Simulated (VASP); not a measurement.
Four VASP jobs (plane waves, PAW):

A. ZrSi (space group Cmcm), 4 atoms, LDA, static run, 400 eV, 10×10×9 Γ-centred mesh
B. MoSe2 (2H layered), 6 atoms, SCAN, static run, 520 eV, 9×9×2 Γ-centred mesh
C. CdO (rock salt), 2 atoms, PBEsol, static run, 520 eV, 13×13×13 Γ-centred mesh
D. Li2O (antifluorite), 3 atoms, LDA, static run, 520 eV, 10×10×10 Γ-centred mesh

The timings are rough (shared machines, no repeats); factors under 2 mean little.

Task: Order them by core time, cheapest first.

Result: D (7 core-seconds), C (20 core-seconds), A (2 core-minutes), B (20 core-minutes)
